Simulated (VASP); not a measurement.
Calculation: PBE GGA, VASP's PBE PAW potentials (set 64) (plane waves; VASP).

A VASP calculation is set up with these files.

File KPOINTS:
```
Automatic mesh
0
Gamma
5 5 1
0 0 0
```

### POSCAR
```
Pt16S
1
    5.6097938052     0.0000000000     0.0000000000
    0.0000000000     5.6097938052     0.0000000000
    0.0000000000     0.0000000000    20.1169541747
Pt S
16 1
Direct
  0.2500000000   0.2472283694   0.3543737428
  0.7500000000   0.2477415906   0.3551329053
  0.2500000000   0.7527716306   0.3543737428
  0.7500000000   0.7522584094   0.3551329053
  0.0000060565   0.0000000000   0.4516228820
  0.4999939435   0.0000000000   0.4516228820
  0.9999749345   0.5000000000   0.4500569026
  0.5000250655   0.5000000000   0.4500569026
  0.2500000000   0.2480030313   0.5482201981
  0.7500000000   0.2466867766   0.5493674770
  0.2500000000   0.7519969687   0.5482201981
  0.7500000000   0.7533132234   0.5493674770
  0.9860812527   0.0000000000   0.6508819927
  0.5139187473   0.0000000000   0.6508819927
  0.0017861410   0.5000000000   0.6433093675
  0.4982138590   0.5000000000   0.6433093675
  0.2500000000   0.0000000000   0.7328770639
```

**INCAR**
```
! general
SYSTEM   =  Pt16S
PREC     =  Normal
ENCUT    =  400
LREAL    =  .False.
LASPH    =  .True.

! electronic loop
EDIFF    =  1E-6   ! SCF stop (eV)
NELM     =  100
NELMIN   =  4
ALGO     =  Normal   ! blocked Davidson
LMAXMIX  =  6

! smearing
ISMEAR   =  1   ! Methfessel-Paxton
SIGMA    =  0.1   ! width (eV)

! functional
GGA      =  PE

! output
LWAVE    =  .False.
LCHARG   =  .False.
LORBIT   =  11   ! lm-projected
LVHAR    =  .True.

! other
LDIPOL   =  .True.
IDIPOL   =  3
DIPOL    =  0.5 0.5 0.5
```

POTCAR, in this order: Pt S (PBE.64 set). Program: vasp_std. Read from the step before: WAVECAR.

What VASP printed:

OSZICAR:
```
       N       E                     dE             d eps       ncg     rms          rms(c)
DAV:   1    -0.959674230221E+02   -0.95967E+02   -0.66833E-04  2191   0.103E-01    0.166E-01
DAV:   2    -0.960136229999E+02   -0.46200E-01   -0.11769E-01  2622   0.139E+00    0.234E+00
DAV:   3    -0.959671233786E+02    0.46500E-01   -0.89279E-02  2805   0.127E+00    0.140E-01
DAV:   4    -0.959671207364E+02    0.26421E-05   -0.10805E-03  2016   0.126E-01    0.321E-02
DAV:   5    -0.959671352958E+02   -0.14559E-04   -0.84512E-05  2204   0.358E-02    0.174E-02
DAV:   6    -0.959671341526E+02    0.11432E-05   -0.14521E-05  1931   0.172E-02    0.766E-03
DAV:   7    -0.959671339320E+02    0.22061E-06   -0.12955E-06  1108   0.497E-03
   1 F= -.95967134E+02 E0= -.95964026E+02  d E =-.932379E-02
```

OUTCAR:
```
------------------------ aborting loop because EDIFF is reached ----------------------------------------
  FORCE on cell =-STRESS in cart. coord.  units (eV):
  Direction    XX          YY          ZZ          XY          YZ          ZX
  --------------------------------------------------------------------------------------
  Total       -8.7903234    -10.7263485     -0.6044690      0.0000000      0.0000000      0.0000000
  in kB      -22.2463830    -27.1460385     -1.5297787      0.0000000      0.0000000      0.0000000
  external PRESSURE =     -16.9740667 kB  Pullay stress =       0.0000000 kB
  volume of cell :      633.08
      direct lattice vectors                 reciprocal lattice vectors
     5.609793805  0.000000000  0.000000000     0.178259671  0.000000000  0.000000000
     0.000000000  5.609793805  0.000000000     0.000000000  0.178259671  0.000000000
     0.000000000  0.000000000 20.116954175     0.000000000  0.000000000  0.049709314
 POSITION                                       TOTAL-FORCE (eV/Angst)
 -----------------------------------------------------------------------------------
      1.40245      1.38690      7.12892         0.000000      0.000398      0.010682
      4.20735      1.38978      7.14419         0.000000      0.010517      0.021351
      1.40245      4.22289      7.12892         0.000000     -0.000398      0.010682
      4.20735      4.22001      7.14419         0.000000     -0.010517      0.021351
      0.00003      0.00000      9.08528         0.000226      0.000000      0.001718
      2.80486      0.00000      9.08528        -0.000226      0.000000      0.001718
      5.60965      2.80490      9.05377        -0.021654      0.000000      0.007782
      2.80504      2.80490      9.05377         0.021654      0.000000      0.007782
      1.40245      1.39125     11.02852        -0.000000      0.004118     -0.018199
      4.20735      1.38386     11.05160         0.000000      0.002673     -0.007767
      1.40245      4.21855     11.02852         0.000000     -0.004118     -0.018199
      4.20735      4.22593     11.05160         0.000000     -0.002673     -0.007767
      5.53171      0.00000     13.09376        -0.007090      0.000000     -0.003785
      2.88298      0.00000     13.09376         0.007090      0.000000     -0.003785
      0.01002      2.80490     12.94143        -0.025985      0.000000     -0.003851
      2.79488      2.80490     12.94143         0.025985      0.000000     -0.003851
      1.40245      0.00000     14.74325         0.000000      0.000000     -0.015862
 -----------------------------------------------------------------------------------
    total drift:                                0.000000      0.000000     -0.000547
  FREE ENERGIE OF THE ION-ELECTRON SYSTEM (eV)
  ---------------------------------------------------
  free  energy   TOTEN  =       -95.9671339320 eV

  energy  without entropy=      -95.9578101465  energy(sigma->0) =      -95.96402600

 total charge

# of ion       s       p       d       tot
------------------------------------------
    1        0.618   0.392   8.035   9.044
    2        0.616   0.399   8.034   9.049
    3        0.618   0.392   8.035   9.044
    4        0.616   0.399   8.034   9.049
    5        0.625   0.588   8.011   9.224
    6        0.625   0.588   8.011   9.224
    7        0.616   0.571   8.023   9.209
    8        0.616   0.571   8.023   9.209
    9        0.612   0.560   8.032   9.204
   10        0.628   0.581   8.017   9.226
   11        0.612   0.560   8.032   9.204
   12        0.628   0.581   8.017   9.226
   13        0.670   0.562   8.022   9.254
   14        0.670   0.562   8.022   9.254
   15        0.603   0.403   8.063   9.069
   16        0.603   0.403   8.063   9.069
   17        1.370   2.229   0.000   3.599
--------------------------------------------------
tot         11.345  10.341 128.472 150.158
```
(Selected blocks of OUTCAR.)

OUTCAR:
```
 val. band max:        1.1220451696   @ k =   0.2000   0.2000   0.0000

 cond. band min:       1.1307891642   @ k =   0.2000   0.0000   0.0000


 Fermi energy:         1.1297936266

 k-point     1 :       0.0000    0.0000    0.0000
  band No.  band energies     occupation
      1     -12.2617      2.00000
      2      -8.0881      2.00000
      3      -6.3485      2.00000
      4      -5.5632      2.00000
      5      -5.5010      2.00000
      6      -5.5007      2.00000
      7      -5.4779      2.00000
      8      -5.3173      2.00000
      9      -5.2385      2.00000
     10      -5.2163      2.00000
     11      -5.0292      2.00000
     12      -4.9230      2.00000
     13      -4.8190      2.00000
     14      -4.7737      2.00000
     15      -4.5463      2.00000
     16      -4.4799      2.00000
     17      -4.4137      2.00000
     18      -4.2436      2.00000
     19      -4.1855      2.00000
     20      -4.1590      2.00000
     21      -3.9937      2.00000
     22      -3.7187      2.00000
     23      -3.5706      2.00000
     24      -3.4795      2.00000
     25      -3.3482      2.00000
     26      -2.8661      2.00000
     27      -2.8623      2.00000
     28      -2.7486      2.00000
     29      -2.7292      2.00000
     30      -2.7148      2.00000
     31      -2.6259      2.00000
     32      -2.5268      2.00000
     33      -2.5030      2.00000
     34      -2.4307      2.00000
     35      -2.2959      2.00000
     36      -2.2776      2.00000
     37      -2.2707      2.00000
     38      -2.2194      2.00000
     39      -2.1669      2.00000
     40      -2.0635      2.00000
     41      -2.0616      2.00000
     42      -2.0453      2.00000
     43      -1.8890      2.00000
     44      -1.6462      2.00000
     45      -1.5912      2.00000
     46      -1.5905      2.00000
     47      -1.4460      2.00000
     48      -1.3090      2.00000
     49      -1.2296      2.00000
     50      -1.2086      2.00000
     51      -1.1618      2.00000
...
```

Unless said otherwise, spin-orbit coupling is left out, though it shifts the bands of the heavy elements here.

The cell is a thin slab with vacuum, built from Pt (fcc): (100) face, S adsorbed.
